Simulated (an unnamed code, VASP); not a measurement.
# W2N in two plane-wave programs, part 2 of 2

One calculation is typed for both programs; each brings its own data sets. How far apart do they land? The cell is taken from a series of runs on this material, whose earlier steps may have relaxed, scaled, displaced or heated it; both programs get it as it stands.

VASP 6.6.1 and the unnamed code.

So far: The structure; VASP: zone-centre phonons, PBEsol.

### 3. The unnamed code: zone-centre phonons, PBEsol

Level of this step: the unnamed code beside VASP: Kohn-Sham DFT, plane waves, PBEsol (unnamed code).

The unnamed code runs on its default PAW (the set named soft_2) files.

The same cell, functional, mesh and smearing now go to the unnamed code, which takes its cutoff from its data sets.

File input.yaml:

```yaml
crystal:
  lattice:
    - [2.7572366177, 0.0, 0.0]
    - [-1.3786183089, 2.3878369552, 0.0]
    - [0.0, 0.0, 28.6]
  atoms:
    - { symbol: "N", position: [0.0, 0.0, 0.3496503497] }
    - { symbol: W, position: [0.3333333333, 0.6666666667, 0.3999103818] }
    - { symbol: W, position: [0.6666666667, 0.3333333333, 0.2993903176] }
  periodic: [true, true, false]
kpoints:
  mp_grid: { grid: [18, 18, 1] }
hamiltonian:
  xc: pbesol
scf:
  occupations: { method: methfessel_paxton, width: 0.15 }
output:
  eigenvalues: true
phonons:
  method: dfpt
```

Run with:

```
> dft run input.yaml --threads 8 --pin off --max-ram 14336MiB --backend cpu --events-out ev --progress --plain --runs-dir out
```

Numbers of over 12 decimals in the logs are rounded to 6 here.

The log of the run:

```text
Warning: crystal.symmetry: narrowed to the stabiliser of the run's FFT grids — unitary ops 12 → 6. A phonons.method: dfpt run fills in the rows of the dynamical matrix that it does not solve by its symmetry operations, which is exact only for operations that map its FFT grids onto themselves: filled in by any other, the frequencies could depend on the order in which like atoms are typed, or, by more than the grids' own error, on where the crystal sits among the grids' points. Excluded: 6 operations. The run can therefore solve more perturbations, solve them on more k-points, or both, and cost more. [rest of the remark cut]
Engine: dft, aarch64-unknown-linux-gnu
Pseudopotentials: kind: paw
Pseudopotential: N, paw, valence charge 5, recommended cutoff 420 eV (normal), N.paw
Pseudopotential: W, paw, valence charge 14, recommended cutoff 420 eV (normal), W.paw
Functional definition: PBEsol
  exchange = pbesol_x
  correlation = pbesol_c
Crystal: 3 atoms, lattice volume = 188.298 Å³
Basis set: ecut = 420 eV, 3677 PW (Γ), exchange–correlation on 40×40×384 points (8 copies of the dense FFT grid, shifted against one another)
Bands: 21, of which v1, the nominal top of the filled ones, is band 17 counted from 1 (16 counted from 0)
Symmetry: 12 space group operations
k-points: 91 of 324 (irreducible under 2 space group operations, time reversal used)
Non-local potential: N, projectors of the file, l = 0: 2, l = 1: 2, l = 2: 1
Non-local potential: W, projectors of the file, l = 0: 3, l = 1: 2, l = 2: 2, l = 3: 1
PAW form: soft (Blöchl's): semilocal exchange-correlation on the pseudo side does not see the compensation charge
PAW frozen core: N, regenerated for the run's functional, and the local potential with it (the file was generated under x = pbe(κ = 0.804, μ = 0.219515), c = pbe(β = 0.066725))
PAW frozen core: W, regenerated for the run's functional, and the local potential with it (the file was generated under x = pbe(κ = 0.804, μ = 0.219515), c = pbe(β = 0.066725))
PAW one-centre angular grid: N, 110 points (default); XC on 64 Gauss nodes
PAW one-centre angular grid: W, 590 points (default); XC on 64 Gauss nodes
Initial density: superposition of atomic densities (neutral atoms: chi_scale 0, normalization atom), corrected by the library's trained network
Initial wavefunctions: pseudopotential atomic-orbital guess
Functional: x = pbesol(κ = 0.804, μ = 0.123457), c = pbesol(β = 0.046)
SCF iter   1: F=—  HF=-20888.948440 eV  |F-HF|=—  |Δ(HF+E_count)|=         —  Δρ=1.11e-2  dr2=3.46e-1  ethr=1.77e-3  ⟨swp⟩=11.9  Hψ=15888  notcnv=0
preconditioner: auto → LDOS  [metal: Δε(μ)=0.021 eV  Ē_g=7.421 eV  σ=0.150 eV  W_gap=0.12  n_scr=18 (ndim 8)  ℏωp=11.2 eV  f_vac=0.737  D(μ)=1.98/eV (n_scr^D=12)  β→1.0]
SCF iter   2: F=—  HF=-20888.895378 eV  |F-HF|=—  |Δ(HF+E_count)|=   5.31e-2  S|Δr|=    0.00e0  Δρ=4.97e-3  dr2=3.32e-2  ethr=1.05e-3  ⟨swp⟩=3.0  Hψ=4493  notcnv=0  defer=18
SCF iter   3: F=—  HF=-20888.887839 eV  |F-HF|=—  |Δ(HF+E_count)|=   7.54e-3  S|Δr|=    0.00e0  Δρ=8.56e-4  dr2=1.35e-3  ethr=1.01e-4  ⟨swp⟩=3.6  Hψ=3826  notcnv=0  defer=18
SCF iter   4: F=—  HF=-20888.887763 eV  |F-HF|=—  |Δ(HF+E_count)|=   7.67e-5  S|Δr|=    0.00e0  Δρ=2.35e-4  dr2=3.87e-4  ethr=4.09e-6  ⟨swp⟩=3.8  Hψ=4595  notcnv=0  defer=18
SCF iter   5: F=—  HF=-20888.887711 eV  |F-HF|=—  |Δ(HF+E_count)|=   5.18e-5  S|Δr|=    0.00e0  Δρ=6.07e-5  dr2=1.80e-5  ethr=1.17e-6  ⟨swp⟩=3.8  Hψ=4015  notcnv=0  defer=18
SCF iter   6: F=—  HF=-20888.887711 eV  |F-HF|=—  |Δ(HF+E_count)|=   4.81e-7  S|Δr|=    0.00e0  Δρ=1.67e-5  dr2=1.65e-6  ethr=5.44e-8  ⟨swp⟩=4.5  Hψ=4830  notcnv=0  defer=18
SCF iter   7: F=—  HF=-20888.887850 eV  |F-HF|=—  |Δ(HF+E_count)|=   1.38e-4  S|Δr|=    0.00e0  Δρ=2.66e-6  dr2=1.59e-8  ethr=5.00e-9  ⟨swp⟩=3.8  Hψ=4207  notcnv=0  defer=18
SCF iter   8: F=—  HF=-20888.887850 eV  |F-HF|=—  |Δ(HF+E_count)|=   9.05e-8  S|Δr|=    0.00e0  Δρ=6.79e-7  dr2=7.68e-10  ethr=4.81e-11  ⟨swp⟩=4.6  Hψ=5257  notcnv=0  defer=18
SCF iter   9: F=—  HF=-20888.887850 eV  |F-HF|=—  |Δ(HF+E_count)|=   3.06e-9  S|Δr|=    0.00e0  Δρ=1.36e-7  dr2=3.84e-11  ethr=2.33e-12  ⟨swp⟩=4.2  Hψ=5091  notcnv=0  defer=18
SCF iter  10: F=-20888.887850 eV  HF=-20888.887850 eV  |F-HF|=5.46e-11  |Δ(HF+E_count)|=  1.02e-10  S|Δr|=    0.00e0  Δρ=4.44e-8  dr2=3.27e-12  ethr=1.00e-12  ⟨swp⟩=19.3  Hψ=17900  notcnv=0
SCF 1 converged in 10 iterations: F = -20888.887850 eV  dr2 = 3.27e-12
  greatest PAW one-centre occupation: 1.000 electrons in one spin orbital (limit 2), on the W atom at site 2 (counted from 0), in its partial waves of l = 0
DFPT response loops at Γ: preconditioner auto → none (partly filled bands, converged f_vac=0.734); β = 0.50; Broyden in place of MSR1
SCF converged after 10 iterations
Stability not checked: this state was not tested for a lower state beside it, because cold or Methfessel-Paxton smearing, or corrected tetrahedra, fill the levels in a way that the test cannot read (fill_not_monotonic; see scf.lower_state_search)
Free energy (F): -20888.887850 eV
Harris-Foulkes:  -20888.887850 eV  (|F-HF|=5.46e-11)
Internal energy: -20888.888480 eV  (E = F + TS)
E sigma→0 (E₀):  -20888.888007 eV
Entropy (-TS):   0.000631 eV (0.210 meV/atom)
Fermi energy:    -5.417777 eV
--- Per-component energies (eV) ---
  E_band       = -1037.382388
  E_kinetic    = 1032.234647
  E_local      = -84195.197088  (includes V_loc(G=0)·N_el)
  E_nonlocal   = 52.748061
  E_hartree    = 41448.717544
  E_xc         = -588.034493
  E_vxc        = -550.761903  (∫ρ·V_xc dr)
  E_paw        = -16994.918777  (= ΣΔE_a)
  E_vpaw       = -273.841347  (= ΣTr[D̂ρ^β])
  E_aug_tail   = -0.000021  (compensation charges beyond the density's cutoff)
  E_ewald      = 38355.089964
  E_core_change = 0.471683  (= ΣΔE_core)
  E_smearing   = 0.000631  (= −TS)
  E_closure    = 0.000000  (closes the sum)
  Σ components = -20888.887850   (vs F -20888.887850, Δ=0.00e0)
--- Band table (eV; the first three rows and the last of 91) ---
  k-point 0: bands = [... 13 lower, -6.8718, -6.7039, -6.5393, -6.4913, -6.4913, -4.7098, -4.7098, -3.7274]
  k-point 1: bands = [... 13 lower, -7.1061, -6.7768, -6.7267, -6.3671, -6.1504, -4.8690, -4.7487, -3.6400]
  k-point 2: bands = [... 13 lower, -7.7121, -6.9336, -6.5987, -5.9993, -5.9355, -5.1090, -4.7603, -3.4818]
  k-point 90: bands = [... 13 lower, -7.4532, -7.2231, -6.7655, -5.2450, -4.1333, -3.6808, -2.1887, -1.9919]
--- Phonons (Γ-DFPT): 6 representative perturbations + reference, on 91 of 324 k-points (Σ response iterations 35) ---
  ASR residual: 8.049e-5 → 0.000e0 eV/Å²; symmetrization residual: 1.640e-5 eV/Å²
  The last average, over the group as it would stand without the narrowing to the FFT grids, took up to 6.283e-7 eV/Å² of the zone centre's force constants
  ASR residual per site (eV/Å²): 4.05e-5 8.04e-5 8.05e-5
  Γ frequencies (cm⁻¹): 0.00 0.00 0.00 93.98 93.98 146.82 332.16 332.16 609.24
  non-analytic LO–TO correction: not included (Born effective charges unavailable; polar crystals: no LO–TO splitting at Γ)
```

Wall time 42 s (8 threads of Arm Neoverse V2, shared host).

### 4. Comparison

Known differences besides the potentials themselves: the unnamed code cuts the interaction across the vacuum, VASP repeats the sheet without a dipole correction; the data sets hold 33 valence electrons in the unnamed code (on its default PAW (the set named soft_2) files) and 17 in VASP; the cutoff is 420 eV in the unnamed code and 600 eV in VASP; the unnamed code makes its cores anew for this functional, VASP keeps those of its PBE data sets. Total energies have different zeros and are not compared.

Both answers:

| quantity | unnamed code | VASP | difference |
| --- | --- | --- | --- |
| optical mode 1 to 2 (cm⁻¹) | 94.0 | 96.4 | -2.50 % |
| optical mode 3 (cm⁻¹) | 146.8 | 150.0 | -2.15 % |
| optical mode 4 to 5 (cm⁻¹) | 332.2 | 348.5 | -4.69 % |
| optical mode 6 (cm⁻¹) | 609.2 | 628.1 | -3.01 % |

Modes are paired by rising frequency, not by their patterns, so a pair may set unlike modes beside each other; they are those without the splitting of longitudinal modes. Where the cell holds vacuum, a pressure given here is an average over it and none of the material.

### 5. Outcome

```json
{"r.m.s. difference of the optical zone-centre modes, each program's sorted by frequency (zone-centre phonons, PBEsol)": "12 cm⁻¹", "difference in optical mode 4 to 5 (zone-centre phonons, PBEsol)": "-4.7 %"}
```

What this shows: The r.m.s. difference of the optical zone-centre modes, each program's sorted by frequency is 12 cm⁻¹ (zone-centre phonons, PBEsol). The data sets hold unlike numbers of valence electrons (33 in the unnamed code and 17 in VASP), so part of the differences may come from the potentials. Among the rows given in per cent, the largest difference of the zone-centre phonons, PBEsol pair is in optical mode 4 to 5, -4.7 %. Such differences can come from data sets, numerical settings and the points named under the comparisons, not from the functional's error against experiment.

[Lines on the potential files, build, host, timing and source positions are cut from VASP's logs without a mark.]

[Logs are printed without paths, hosts, clocks, repeated set-up lines and the standing remarks that a program may print on its own settings, such as how far it seeks lower states.]

[Hosts, paths, dates, database ids (printed as entryN), source tags and the programs' standing remarks are cut or masked in the printed files.]

[VASP runs that did not converge can be left out without a line of their own.]
